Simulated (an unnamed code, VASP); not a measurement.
## Si: VASP beside the unnamed code

INCAR

```
PREC = Accurate
ENCUT = 520
EDIFF = 1E-7
ISMEAR = 0
SIGMA = 0.1
LREAL = F
LASPH = T
NELM = 100
ALGO = Normal
ISIF = 2
LWAVE = F
LCHARG = F
LDIPOL = T
IDIPOL = 3
DIPOL = 0.5 0.5 0.413
GGA = PE
IVDW = 12
NBANDS = 16
```

Contents of KPOINTS:

```
regular mesh
0
Gamma
  9 9 1
```

Contents of POSCAR:

```
Si
1.0
    3.8475254748      0.0000000000      0.0000000000
   -1.9237627374      3.3320548028      0.0000000000
    0.0000000000      0.0000000000     18.4415958287
Si
4
Direct
    0.3333333333      0.6666666667      0.2695427207
    0.6666666667      0.3333333333      0.2440135898
    1.1111111111     -0.1111111111      0.5824656352
    0.7777777778      0.2222222222      0.5569365043
```

Input for the unnamed code:

```yaml
crystal:
  lattice:
    - [3.8475254748, 0.0, 0.0]
    - [-1.9237627374, 3.3320548028, 0.0]
    - [0.0, 0.0, 18.4415958287]
  atoms:
    - { symbol: Si, position: [0.3333333333, 0.6666666667, 0.2695427207] }
    - { symbol: Si, position: [0.6666666667, 0.3333333333, 0.2440135898] }
    - { symbol: Si, position: [1.1111111111, -0.1111111111, 0.5824656352] }
    - { symbol: Si, position: [0.7777777778, 0.2222222222, 0.5569365043] }
basis:
  ecutwfc: 420
kpoints:
  mp_grid: { grid: [9, 9, 1] }
hamiltonian:
  xc: pbe
  pseudopotentials: { kind: paw, paw: { folder: soft_1 } }
  dispersion: d3bj
scf:
  occupations: { method: gaussian, width: 0.1 }
output:
  forces: true
  eigenvalues: true
efield:
  axis: 3
  dipole_correction: true
  ramp_width: 0.04
```

Alike in both runs: task single point; functional PBE; dispersion D3(BJ); k mesh 9 × 9 × 1; occupations gaussian, width 0.1 eV; no spin polarisation.

```csv
,VASP,unnamed code
version,VASP 6.6.1,unnamed code
potentials or method,"VASP PAW PBE potentials, release 64 (Si), cutoff 520 eV","scalar-relativistic, plane waves, PAW"
valence electrons in the cell,16,16
```

The unnamed code gave:

| Property | Result |
| --- | --- |
| gap on the k mesh at the Fermi level (eV) | 0.03 |
| least direct gap on the mesh (eV) | 0.03 |
| rms of the force components (eV/Å) | 0.019 |

Problem. Estimate VASP's values.

Solution. gap on the k mesh at the Fermi level (eV): 0.03; least direct gap on the mesh (eV): 0.03; rms of the force components (eV/Å): 0.018.

Atom by atom the forces differ by 0.003 eV/Å (rms over components).

How long it took:

- unnamed code: 12 s of wall time on 1 thread of an Arm Neoverse N1, started by `dft run input.yaml --threads 1 --pin off --max-ram 3072MiB --backend cpu --events-out ev --progress --plain --runs-dir out`.

Each run was timed once on a host shared with other jobs, which can slow it. A run may also have computed things that aren't shown. The unnamed code was a development build. These times show the scale of the cost.
